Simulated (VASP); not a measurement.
Level of theory: PBEsol GGA, VASP's PBE PAW potentials (set 64) (plane waves; VASP).

VASP input:

**POSCAR**
```
EuS
1
    0.0000000000     2.8885940518     2.8885940518
    2.8885940518     0.0000000000     2.8885940518
    2.8885940518     2.8885940518     0.0000000000
Eu S
1 1
Direct
  0.0000000000   0.0000000000   0.0000000000
  0.5000000000   0.5000000000   0.5000000000
```

INCAR:
```
SYSTEM = EuS
PREC = Accurate
ENCUT = 400
EDIFF = 1E-8
NELM = 100
ALGO = Normal
LREAL = .FALSE.
LASPH = .TRUE.
ISMEAR = 0
SIGMA = 0.01
GGA = PS
LMAXMIX = 6
LWAVE = .FALSE.
LCHARG = .FALSE.
IBRION = 8
NSW = 1
LEPSILON = .TRUE.
```

File KPOINTS:
```
Automatic mesh
0
Gamma
11 11 11
0 0 0
```

POTCAR, in this order: Eu_2 S (PBE.64 set). Program: vasp_std.

Output of the run:

### OUTCAR
```


 HEAD OF MICROSCOPIC STATIC DIELECTRIC TENSOR (INDEPENDENT PARTICLE, excluding Hartree and local field effects)
 ------------------------------------------------------
           6.187072     0.000000     0.000000
          -0.000000     6.187072    -0.000000
           0.000000    -0.000000     6.187072
 ------------------------------------------------------

 MACROSCOPIC STATIC DIELECTRIC TENSOR (including local field effects in DFT)
 ------------------------------------------------------
           5.613408    -0.000000     0.000000
           0.000000     5.613408     0.000000
          -0.000000    -0.000000     5.613408
 ------------------------------------------------------

 PIEZOELECTRIC TENSOR (including local field effects)  for field in x, y, z        (e  Angst)
          XX          YY          ZZ          XY          YZ          ZX
  --------------------------------------------------------------------------------
  x     0.00000     0.00000     0.00000     0.00000     0.00000     0.00000
  y     0.00000     0.00000     0.00000     0.00000     0.00000     0.00000
  z     0.00000     0.00000     0.00000     0.00000     0.00000     0.00000

 PIEZOELECTRIC TENSOR (including local field effects)  for field in x, y, z        (C/m^2)
          XX          YY          ZZ          XY          YZ          ZX
  --------------------------------------------------------------------------------
  x     0.00000     0.00000     0.00000     0.00000     0.00000     0.00000
  y     0.00000     0.00000     0.00000     0.00000     0.00000     0.00000
  z     0.00000     0.00000     0.00000     0.00000     0.00000     0.00000

 BORN EFFECTIVE CHARGES (including local field effects) (in |e|, cummulative output)
 ---------------------------------------------------------------------------------
 ion    1
    1     2.56909     0.00000     0.00000
    2    -0.00000     2.56909     0.00000
    3     0.00000     0.00000     2.56909
 ion    2
    1    -2.56909    -0.00000     0.00000
    2     0.00000    -2.56909     0.00000
    3     0.00000     0.00000    -2.56909

   1 f  =    5.582254 THz    35.074337 2PiTHz  186.203952 cm-1    23.086337 meV

   2 f  =    5.582254 THz    35.074337 2PiTHz  186.203952 cm-1    23.086337 meV

   3 f  =    5.582254 THz    35.074337 2PiTHz  186.203952 cm-1    23.086337 meV

   4 f/i=    0.000899 THz     0.005652 2PiTHz    0.030003 cm-1     0.003720 meV

   5 f/i=    0.000899 THz     0.005652 2PiTHz    0.030003 cm-1     0.003720 meV

   6 f/i=    0.000899 THz     0.005652 2PiTHz    0.030003 cm-1     0.003720 meV

 MACROSCOPIC STATIC DIELECTRIC TENSOR IONIC CONTRIBUTION
 ------------------------------------------------------
           7.336710    -0.000000    -0.000000
          -0.000000     7.336710    -0.000000
          -0.000000    -0.000000     7.336710
 ------------------------------------------------------

 ELASTIC MODULI CONTR FROM IONIC RELAXATION (kBar)
 Direction    XX          YY          ZZ          XY          YZ          ZX
 --------------------------------------------------------------------------------
 XX           0.0000      0.0000      0.0000      0.0000      0.0000      0.0000
 YY           0.0000      0.0000      0.0000      0.0000      0.0000      0.0000
 ZZ           0.0000      0.0000      0.0000      0.0000      0.0000      0.0000
 XY           0.0000      0.0000      0.0000      0.0000      0.0000      0.0000
 YZ           0.0000      0.0000      0.0000      0.0000      0.0000      0.0000
 ZX           0.0000      0.0000      0.0000      0.0000      0.0000      0.0000
 --------------------------------------------------------------------------------

 PIEZOELECTRIC TENSOR IONIC CONTR  for field in x, y, z        (C/m^2)
          XX          YY          ZZ          XY          YZ          ZX
  --------------------------------------------------------------------------------
  x     0.00000     0.00000     0.00000     0.00000     0.00000     0.00000
  y     0.00000     0.00000     0.00000     0.00000     0.00000     0.00000
  z     0.00000     0.00000     0.00000     0.00000     0.00000     0.00000
```
(Selected blocks of OUTCAR.)

The 4f electrons are frozen in the core of the lanthanide potential, so 4f levels, which can set the real gap, and their magnetism are missing. The dielectric response may not be converged in the k-mesh; for small gaps it tends to come out too large.

The compound is EuS in the rock salt structure. It was relaxed first, which changed the volume by -9 %.
